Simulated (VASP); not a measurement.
# Rb2Sc2SnO4F4 (an interface model) in VASP: notebook

One crystal, Rb2Sc2SnO4F4 (an interface model), is run at these levels: PBE; tasks: single point.

Program: VASP 6.6.1. These are calculated values, not measurements. Logs are shortened: lines on timing, memory, paths and dates and some standing lists are left out, and cuts for length are marked.

### Step 1. The crystal as given

The cell holds a interface, 13 atoms: a = 3.646 Å, b = 4.048 Å, c = 14.114 Å, α = 89.82°, β = 90.15°, γ = 116.61°.

The cell was built by a generator and needn't be a form met in nature.

### Step 2. Single point, PBE

File INCAR:

```
SYSTEM = Rb2Sc2SnO4F4
ALGO = Fast
EDIFF = 1E-6
ENCUT = 520
GGA = PE
ISIF = 2
ISMEAR = 1
LASPH = .TRUE.
LCHARG = .FALSE.
LREAL = .FALSE.
LWAVE = .FALSE.
NBANDS = 65
NELECT = 105.0
NELM = 100
PREC = Accurate
SIGMA = 0.15
```

File KPOINTS:

```
k-points
0
G
  4 4 1
  0 0 0
```

File POSCAR:

```
Rb2Sc2SnO4F4
1.0
   -3.6459100000      0.0050640000      0.0046340000
    1.8179140000      3.6168190000     -0.0062990000
    0.0179550000      0.0155000000    -14.1142910000
O Sc Rb Sn F
4 2 2 1 4
Direct
    0.5685712488      0.1701893372      0.5272081847
    0.9168122770      0.8471796884      0.8393334900
    0.5803329496      0.1429764444      0.9493079500
    0.8897791358      0.8126323515      0.6333567492
    0.2432091651      0.4941950233      0.5805444352
    0.2277288339      0.5397374097      0.8922104900
    0.8791151928      0.8132252659      0.4328753257
    0.5828712970      0.2050736133      0.7413031421
    0.4752424790      0.6773253463      0.0777542281
    0.8693404803      0.4370360003      0.3196484070
    0.2386310457      0.2001784387      0.1506059279
    0.9653064810      0.6453914836      0.0708069509
    0.5376210411      0.8468069397      0.2259392483
```

Potentials or basis: VASP PAW PBE potentials, release 64 (O, Sc_sv, Rb_sv, Sn_d, F).

Launch:

```console
cat potpaw_PBE.64/O/POTCAR potpaw_PBE.64/Sc_sv/POTCAR potpaw_PBE.64/Rb_sv/POTCAR potpaw_PBE.64/Sn_d/POTCAR potpaw_PBE.64/F/POTCAR > POTCAR
mpirun -np 1 vasp_std > vasp.out
```

OUTCAR:

```text
SYSTEM = Rb2Sc2SnO4F4
   EDIFF = 1E-6
   ENCUT = 520
   GGA = PE
   ISIF = 2
   ISMEAR = 1
   LASPH = .TRUE.
   LREAL = .FALSE.
   NELECT = 105.0
   NELM = 100
   PREC = Accurate

 ion  position               nearest neighbor table
   1  0.569  0.170  0.527-   5 2.26   5 2.33   5 2.56   7 2.57   7 2.63   7 2.68   8 3.02
   2  0.917  0.847  0.839-   6 2.16   6 2.37   8 2.60   6 2.62   8 2.66   8 2.71
   3  0.580  0.143  0.949-   6 2.33   6 2.34   9 2.51   6 2.59   8 2.95
   4  0.890  0.813  0.633-   5 2.25   5 2.32   5 2.58   8 2.67   8 2.76   8 2.78   7 2.83
   5  0.243  0.494  0.581-   4 2.25   1 2.26   4 2.32   1 2.33   1 2.56   4 2.58   7 2.95   7 3.05
                             8 3.05   8 3.13   7 3.23   8 3.43
   6  0.228  0.540  0.892-   2 2.16   3 2.33   3 2.34   2 2.37   3 2.59   2 2.62   9 2.74   8 3.01
                             8 3.11   8 3.21
   7  0.879  0.813  0.433-  10 2.20   1 2.57   1 2.63   1 2.68   4 2.83   5 2.95  10 3.00   5 3.05
                            13 3.20   5 3.23  10 3.66  10 3.72  13 3.75   8 4.87   8 4.92   8 4.94
   8  0.583  0.205  0.741-   2 2.60   2 2.66   4 2.67   2 2.71   4 2.76   4 2.78   3 2.95   6 3.01
                             1 3.02   5 3.05   6 3.11   5 3.13   6 3.21   5 3.43   7 4.87   7 4.92
   9  0.475  0.677  0.078-  12 1.81  12 1.85  11 2.01  13 2.18   3 2.51   6 2.74  11 2.82  11 2.83

  10  0.869  0.437  0.320-   7 2.20   7 3.00   7 3.66   7 3.72
  11  0.239  0.200  0.151-   9 2.01   9 2.82   9 2.83
  12  0.965  0.645  0.071-   9 1.81   9 1.85
  13  0.538  0.847  0.226-   9 2.18   7 3.20   7 3.75

  LATTYP: Found a triclinic cell.
 ALAT       =     4.0479909421
 B/A-ratio  =     0.9006730780
 C/A-ratio  =     3.4867446921
 COS(alpha) =     0.0025415948
 COS(beta)  =     0.0031085761
 COS(gamma) =     0.4478506066

  Lattice vectors:

 A1 = (   1.8179140000,   3.6168190000,  -0.0062990000)
 A2 = (   3.6459100000,  -0.0050640000,  -0.0046340000)
 A3 = (   0.0179550000,   0.0155000000, -14.1142910000)

Analysis of symmetry for initial positions (statically):
=====================================================================
 Subroutine PRICEL returns:
 Original cell was already a primitive cell.

 Routine SETGRP: Setting up the symmetry group for a
 triclinic supercell.

 Subroutine GETGRP returns: Found  1 space group operations
 (whereof  1 operations were pure point group operations)
[... 135 lines left out ...]
   NUPDOWN=      -1.0000    fix difference up-down
   EMIN   =  10.00;   EMAX   =-10.00  energy-range for DOS
   EFERMI =   0.00;   METHOD = LEGACY
   ISMEAR =     1;   SIGMA  =   0.15  broadening in eV -4-tet -1-fermi 0-gaus
   EFERMI_NEDOS =   21; number of points for ismear=-14 and -15
   IALGO  =     68    algorithm
   IMIX   =      4    mixing-type and parameters
     AMIX     =   0.40;   BMIX     =  1.00
     AMIX_MAG =   1.60;   BMIX_MAG =  1.00
  volume/ion in A,a.u.               =      14.33        96.68
  Fermi-wavevector in a.u.,A,eV,Ry     =   1.352405  2.555675 24.885040  1.828999
  Thomas-Fermi vector in A             =   2.479746
   LORBIT       =      0    0 simple, 1 ext, 2 COOP (PROOUT), +10 PAW based schemes
   GGA     = PE    functional components
   LHFCALC =     F    Hartree Fock is set to
   AEXX    =    0.0000 exact exchange contribution
   IVDW    =     0    specifies the selected vdW correction
   LEPSILON=     F    determine dielectric tensor
   LRPA    =     F    only Hartree local field effects (RPA)
 non-spin polarized calculation
 RMM-DIIS sequential band-by-band and
 Methfessel and Paxton  Order N= 1 SIGMA  =   0.15
  energy-cutoff  :      520.00
  volume of cell :      186.25
 maximum number of plane-waves:      5043
   NGX = 13   NGY = 15   NGZ = 53

 number of electron     105.0000008 magnetization

 Free energy of the ion-electron system (eV)
  ---------------------------------------------------
  ext. energy  EPLUGINS =         0.00000000
  ---------------------------------------------------
  free energy    TOTEN  =       -66.60774551 eV

  energy without entropy =      -66.59546081  energy(sigma->0) =      -66.60365061

 E-fermi :   1.7995     XC(G=0): -10.0446

 val. band max:        1.7910748414   @ k =   0.5000   0.5000  -0.0000
 cond. band min:       1.8024193239   @ k =   0.2500   0.0000   0.0000
 fundamental gap:      0.0113444824
 Fermi energy:         1.7995314334

 k-point     1 :       0.0000    0.0000    0.0000
  band No.  band energies     occupation
      1     -47.9274      2.00000
      2     -47.4777      2.00000
      3     -26.8434      2.00000
      4     -26.3795      2.00000
      5     -26.3595      2.00000
      6     -26.3411      2.00000
[... 659 lines left out ...]
     63       6.1258      0.00000
     64       6.8111      0.00000
 [bands above 64 left out]

------------------------ aborting loop because EDIFF is reached ----------------------------------------

  FORCE on cell =-STRESS in cart. coord.  units (eV):
  Direction    XX          YY          ZZ          XY          YZ          ZX
  --------------------------------------------------------------------------------------
  -------------------------------------------------------------------------------------
  Total        8.9990324    -16.8250208      5.9251478     -1.2774937     -4.3166520      1.2463512
  in kB       77.4127963   -144.7346609     50.9701750    -10.9894439    -37.1333371     10.7215449
  external PRESSURE =      -5.4505632 kB  Pullay stress =       0.0000000 kB

 VOLUME and BASIS-vectors are now :
 -----------------------------------------------------------------------------
  energy-cutoff  :      520.00
  volume of cell :      186.25
      direct lattice vectors                 reciprocal lattice vectors
    -3.645910000  0.005064000  0.004634000    -0.274088849  0.137764348 -0.000197383
     1.817914000  3.616819000 -0.006299000     0.000384145  0.276293498  0.000303908
     0.017955000  0.015500000-14.114291000    -0.000090160 -0.000078075 -0.070850376

 POSITION                                       TOTAL-FORCE (eV/Angst)
 -----------------------------------------------------------------------------------
     -1.75410      0.62660     -7.43961         0.139413      0.710779     -1.395724
     -1.78744      3.08175    -11.84769        -0.134115     -1.751048     -1.066991
     -1.83888      0.53477    -13.39702        -0.353609     -0.436020     -0.985388
     -1.75539      2.95347     -8.94038         0.013826     -0.479098      0.099275
      0.02211      1.79764     -8.19596         0.004319      0.100428      0.652354
      0.16694      1.96711    -12.59526         1.129990      0.747334      0.881319
     -1.71903      2.95245     -6.11078         0.516736      1.320296      2.429838
     -1.73898      0.75616    -10.46156        -0.121559     -0.721526      0.693639
     -0.49998      2.45338     -1.09951        -1.918571      2.362558     -6.493334
     -2.36930      1.59004     -4.51034        -0.634761     -1.285588      0.692692
     -0.50342      0.72755     -2.12585         0.187140      0.805450      1.456295
     -2.34488      2.34025     -0.99898         1.372116     -1.010423      1.173294
     -0.41664      3.06897     -3.19181        -0.200926     -0.363142      1.862731
 -----------------------------------------------------------------------------------
    total drift:                               -0.000065     -0.003519      0.006497

  FREE ENERGIE OF THE ION-ELECTRON SYSTEM (eV)
  ---------------------------------------------------
  free  energy   TOTEN  =       -66.6077455131 eV

  energy  without entropy=      -66.5954608083  energy(sigma->0) =      -66.60365061
```

OSZICAR:

```text
N       E                     dE             d eps       ncg     rms          rms(c)
DAV:   1     0.180031773726E+04    0.18003E+04   -0.48249E+04  1324   0.186E+03
DAV:   2     0.290723968417E+03   -0.15096E+04   -0.14564E+04  1300   0.605E+02
DAV:   3    -0.486984121711E+02   -0.33942E+03   -0.32197E+03  1697   0.258E+02
[... 30 lines left out ...]
RMM:  34    -0.666077397092E+02   -0.84090E-06   -0.10517E-05  1360   0.188E-02    0.229E-03
RMM:  35    -0.666077417806E+02   -0.20714E-05   -0.22607E-05  1284   0.178E-02    0.251E-03
RMM:  36    -0.666077433714E+02   -0.15907E-05   -0.17922E-05  1247   0.173E-02    0.265E-03
RMM:  37    -0.666077450456E+02   -0.16742E-05   -0.19152E-05  1194   0.166E-02    0.282E-03
RMM:  38    -0.666077455131E+02   -0.46750E-06   -0.73194E-06  1154   0.160E-02
   1 F= -.66607746E+02 E0= -.66603651E+02  d E =-.122847E-01
```

Wall time 11 min (1 thread of Intel Xeon Platinum 8175M at 2.50GHz (Skylake/Cascade Lake), shared host); peak memory 0.37 GiB.

What came out:

```
Free energy            : -66.6077 eV
Largest force          : 7.171 eV/Å
Band gap on the k mesh : none (metal or under the smearing width)
```

Forces in eV/Å, atoms in the order of the input:
```
O    0.139  0.711 -1.396
O   -0.134 -1.751 -1.067
O   -0.354 -0.436 -0.985
O    0.014 -0.479  0.099
Sc   0.004  0.100  0.652
Sc   1.130  0.747  0.881
Rb   0.517  1.320  2.430
Rb  -0.122 -0.722  0.694
Sn  -1.919  2.363 -6.493
F   -0.635 -1.286  0.693
F    0.187  0.805  1.456
F    1.372 -1.010  1.173
F   -0.201 -0.363  1.863
```

Caveat: the k mesh is coarse (spacing up to 0.48 Å⁻¹), so the values aren't converged; the cell carries a net charge on a neutralising background, which shifts energy and pressure; the cell is charged against a uniform background, so pressure and absolute levels hang on convention; an odd number of electrons without spin polarisation forces a metal; a magnetic or distorted state may lie lower.

### Step 3. Single point, PBE

File INCAR:

```
ALGO = Fast ; EDIFF = 1E-6
ENCUT = 520 ; GGA = PE
ISIF = 2 ; ISMEAR = 1
LASPH = True ; LCHARG = False
LREAL = False ; LWAVE = False
NBANDS = 65 ; NELECT = 105.0
NELM = 100 ; PREC = Accurate
SIGMA = 0.15
```

File KPOINTS:

```
k-points
0
Gamma
  4 4 1
```

File POSCAR:

```
Rb2Sc2SnO4F4
1.0
   -3.6459100000      0.0050640000      0.0046340000
    1.8179140000      3.6168190000     -0.0062990000
    0.0179550000      0.0155000000    -14.1142910000
O Sc Rb Sn F
4 2 2 1 4
Direct
    0.5724337920      0.1855636733      0.5378048952
    0.8679419890      0.7855128592      0.8519940603
    0.5994742114      0.1367658716      0.9603135202
    0.8832634998      0.7808774930      0.6254580762
    0.2469977367      0.5006666424      0.5796502204
    0.2123082248      0.5677560815      0.8863798784
    0.8878652824      0.8133326170      0.4298056619
    0.5778821500      0.2011450917      0.7383364770
    0.4884956007      0.7050659004      0.0852589392
    0.8680411097      0.4168440792      0.3105583413
    0.2017449784      0.1320769504      0.1501251415
    0.9309060743      0.6036059823      0.0638262102
    0.5064293351      0.8181010170      0.2078799831
```

Potentials or basis: VASP PAW PBE potentials, release 64 (O, Sc_sv, Rb_sv, Sn_d, F).

Launch:

```console
cat potpaw_PBE.64/O/POTCAR potpaw_PBE.64/Sc_sv/POTCAR potpaw_PBE.64/Rb_sv/POTCAR potpaw_PBE.64/Sn_d/POTCAR potpaw_PBE.64/F/POTCAR > POTCAR
mpirun -np 1 vasp_std > vasp.out
```

OUTCAR:

```text
EDIFF = 1E-6
   ENCUT = 520
   GGA = PE
   ISIF = 2
   ISMEAR = 1
   LASPH = True
   LREAL = False
   NELECT = 105.0
   NELM = 100
   PREC = Accurate

 ion  position               nearest neighbor table
   1  0.572  0.186  0.538-   5 2.18   5 2.28   5 2.55   7 2.73   7 2.73   7 2.74   8 2.83
   2  0.868  0.786  0.852-   6 1.89   6 2.20   8 2.66   8 2.84   8 2.86
[... 900 lines left out ...]
  external PRESSURE =      23.9225207 kB  Pullay stress =       0.0000000 kB

 VOLUME and BASIS-vectors are now :
 -----------------------------------------------------------------------------
  energy-cutoff  :      520.00
  volume of cell :      186.25
      direct lattice vectors                 reciprocal lattice vectors
    -3.645910000  0.005064000  0.004634000    -0.274088849  0.137764348 -0.000197383
     1.817914000  3.616819000 -0.006299000     0.000384145  0.276293498  0.000303908
     0.017955000  0.015500000-14.114291000    -0.000090160 -0.000078075 -0.070850376

 POSITION                                       TOTAL-FORCE (eV/Angst)
 -----------------------------------------------------------------------------------
     -1.74005      0.68238     -7.58925        -0.075581     -0.006102     -0.198719
     -1.72115      2.85866    -12.02622         0.391380     -0.294942      1.099266
     -1.91976      0.51258    -13.55223         0.092385     -2.394686      0.128839
     -1.78950      2.83846     -8.82872         0.056260     -0.056105     -1.077669
      0.02005      1.82106     -8.18336         0.090067      0.401172      0.887752
      0.27399      2.06828    -12.51322        -0.015582      0.374480     -2.497099
     -1.75079      2.95284     -6.06741         0.429913      1.148409      2.611143
     -1.72798      0.74188    -10.41968        -0.014422     -1.289251      0.245523
     -0.49773      2.55389     -1.20555         0.268951      1.525888     -0.589818
     -2.40144      1.51686     -4.38191        -0.386626     -0.792967      0.050479
     -0.49274      0.48105     -2.11881         0.752051      2.647893      2.185520
     -2.29555      2.18884     -0.90035        -1.240232     -1.545227      1.492540
     -0.35543      2.96471     -2.93688        -0.348564      0.281440     -4.337758
 -----------------------------------------------------------------------------------
    total drift:                               -0.000420     -0.000981     -0.005730

  FREE ENERGIE OF THE ION-ELECTRON SYSTEM (eV)
  ---------------------------------------------------
  free  energy   TOTEN  =       -68.1649796327 eV

  energy  without entropy=      -68.1463550529  energy(sigma->0) =      -68.15877144
```

OSZICAR:

```text
N       E                     dE             d eps       ncg     rms          rms(c)
DAV:   1     0.181535833240E+04    0.18154E+04   -0.48213E+04  1324   0.186E+03
DAV:   2     0.296802564084E+03   -0.15186E+04   -0.14673E+04  1300   0.610E+02
DAV:   3    -0.501422546083E+02   -0.34694E+03   -0.32915E+03  1748   0.260E+02
[... 21 lines left out ...]
RMM:  25    -0.681649747492E+02   -0.51209E-05   -0.47345E-05  1838   0.227E-02    0.219E-02
RMM:  26    -0.681649757479E+02   -0.99877E-06   -0.33954E-05  1729   0.194E-02    0.489E-03
RMM:  27    -0.681649777040E+02   -0.19561E-05   -0.20079E-05  1599   0.153E-02    0.502E-03
RMM:  28    -0.681649787221E+02   -0.10181E-05   -0.12652E-05  1407   0.131E-02    0.179E-03
RMM:  29    -0.681649796327E+02   -0.91054E-06   -0.99276E-06  1270   0.114E-02
   1 F= -.68164980E+02 E0= -.68158771E+02  d E =-.186246E-01
```

stdout:

```text
POSCAR found type information on POSCAR O ScRbSnF
 POSCAR found :  5 types and      13 ions
 scaLAPACK will be used
 LDA part: xc-table for (Slater+PW92), standard interpolation
 POSCAR, INCAR and KPOINTS ok, starting setup
 FFT: planning ... GRIDC
 FFT: planning ... GRID_SOFT
 FFT: planning ... GRID
 WAVECAR not read
 entering main loop
 the old and the new charge density differ
 old charge density:   106.00000 new  105.00000
    0.260E+01
WARNING in EDDRMM: call to ZHEGV failed, returncode =   6  3     41
WARNING in EDDRMM: call to ZHEGV failed, returncode =   8  4     40
```

Wall time 8.6 min (1 thread of Intel Xeon Platinum 8175M at 2.50GHz (Skylake/Cascade Lake), shared host); peak memory 0.36 GiB.

Results:

| Item | Value |
| --- | --- |
| Free energy | -68.1650 eV |
| Largest force | 4.361 eV/Å |
| Band gap on the k mesh | none (metal or under the smearing width) |

Forces in eV/Å, atoms in the order of the input:
```
O   -0.076 -0.006 -0.199
O    0.391 -0.295  1.099
O    0.092 -2.395  0.129
O    0.056 -0.056 -1.078
Sc   0.090  0.401  0.888
Sc  -0.016  0.374 -2.497
Rb   0.430  1.148  2.611
Rb  -0.014 -1.289  0.246
Sn   0.269  1.526 -0.590
F   -0.387 -0.793  0.050
F    0.752  2.648  2.186
F   -1.240 -1.545  1.493
F   -0.349  0.281 -4.338
```

Levels at points of the mesh, in eV from the Fermi level:
| k point | band 51 | band 52 | band 53 | band 54 | band 55 | band 56 |
| --- | --- | --- | --- | --- | --- | --- |
| (0.00, 0.00, 0.00) | -0.14 | -0.05 | -0.02 | 0.62 | 2.19 | 2.79 |
| (0.50, 0.00, 0.00) | -0.20 | -0.10 | 0.00 | 1.81 | 2.37 | 3.06 |
| (0.00, 0.50, 0.00) | -0.12 | -0.04 | 0.12 | 1.40 | 2.07 | 3.00 |
| (0.50, 0.50, 0.00) | -0.16 | -0.07 | -0.04 | 1.95 | 2.51 | 3.14 |

Caveat: the k mesh is coarse (spacing up to 0.48 Å⁻¹), so the values aren't converged; the cell carries a net charge on a neutralising background, which shifts energy and pressure; the cell is charged against a uniform background, so pressure and absolute levels hang on convention; an odd number of electrons without spin polarisation forces a metal; a magnetic or distorted state may lie lower.
